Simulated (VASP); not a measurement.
Calculation: PBEsol GGA, VASP's PBE PAW potentials (set 64) (plane waves; VASP).

Gaps are without spin-orbit coupling.

```
Property                                               Value
---------------------------------------------  -------------
volume per atom                                9.45 Å^3/atom
band gap (over mesh and band path)                   2.54 eV
smallest direct gap (over mesh and band path)        3.49 eV
```

Question: Which relaxed crystal gives these values?
A. AlAs, P6_3mc (186)
B. Mg3ZnO4, P4/mmm (123)
C. TeO2, P4_12_12 (92)
D. KBr, Fm-3m (225)

Answer: B, Mg3ZnO4, P4/mmm (123)
